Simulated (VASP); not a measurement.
An input for Quantum ESPRESSO's pw.x (written as the equivalent of a VASP run, and not itself run):

```
&CONTROL
  calculation = 'scf'
  pseudo_dir = './pseudo'
  outdir = './out'
  tprnfor = .true.
  tstress = .true.
/
&SYSTEM
  ibrav = 0
  nat = 4
  ntyp = 2
  ecutwfc = 96
  occupations = 'smearing'
  smearing = 'methfessel-paxton'
  degauss = 0.00735
  input_dft = 'pbe'
  nspin = 2
  starting_magnetization(1) = 0.36
/
&ELECTRONS
  conv_thr = 7.3e-08
  electron_maxstep = 100
/
ATOMIC_SPECIES
  Mn 54.938 Mn.upf
  Sb 121.760 Sb.upf
CELL_PARAMETERS angstrom
     2.1063000   -3.6482190    0.0000000
     2.1063000    3.6482190    0.0000000
     0.0000000    0.0000000    5.9058000
ATOMIC_POSITIONS crystal
  Mn   0.0000000  0.0000000  0.5000000
  Mn   0.0000000  0.0000000  0.0000000
  Sb   0.3333330  0.6666670  0.2500000
  Sb   0.6666670  0.3333330  0.7500000
K_POINTS automatic
  1 1 1 0 0 0
```

**Question.** Translate this input to VASP (INCAR, KPOINTS, POSCAR, choice of POTCAR).

**Answer.** Several could match; the one computed here: 
KPOINTS:
```
Automatic mesh
0
Gamma
1 1 1
0 0 0
```

**POSCAR**
```
MnSb
1
    2.1063000000    -3.6482190000     0.0000000000
    2.1063000000     3.6482190000     0.0000000000
    0.0000000000     0.0000000000     5.9058000000
Mn Sb
2 2
Direct
  0.0000000000   0.0000000000   0.5000000000
  0.0000000000   0.0000000000   0.0000000000
  0.3333330000   0.6666670000   0.2500000000
  0.6666670000   0.3333330000   0.7500000000
```

### INCAR
```
# general
SYSTEM  = MnSb
PREC    = Accurate
ENCUT   = 400   # plane-wave cut-off (eV)
LREAL   = .FALSE.
LASPH   = .TRUE.

# electronic loop
EDIFF   = 1E-6
NELM    = 100   # most electronic steps
ALGO    = Normal
LMAXMIX = 4   # l cut-off of mixed one-centre charges

# smearing
ISMEAR  = 1   # Methfessel-Paxton
SIGMA   = 0.1

# functional
GGA     = PE   # PBE

# spin
ISPIN   = 2
MAGMOM  = 3.6 3.6 0.0 0.0

# ions
ISIF    = 2   # forces and stress, cell fixed

# output
LWAVE   = .FALSE.
LCHARG  = .FALSE.
LORBIT  = 10
```

POTCAR, in this order: Mn_pv Sb (PBE.64 set). Program: vasp_std.

Limits of the translation: the potentials are each code's own (VASP's PAW set, PseudoDojo norm-conserving files in pw.x), so ENCUT and ecutwfc are chosen apart and not converted; conv_thr bounds pw.x's estimated SCF error, while EDIFF bounds the energy change between steps; starting_magnetization is a fraction of the valence charge and MAGMOM a moment in μB, so they match only roughly.

The compound is MnSb in the NiAs type structure. The cell was not relaxed at this level. The k-mesh is coarse (spacing up to 1.72 per Å, 2π included), so the numbers may not be converged in it. The run is one of a series of settings (KPOINTS 1×1×1 Γ-centred mesh against the base run), some of them coarse on purpose.
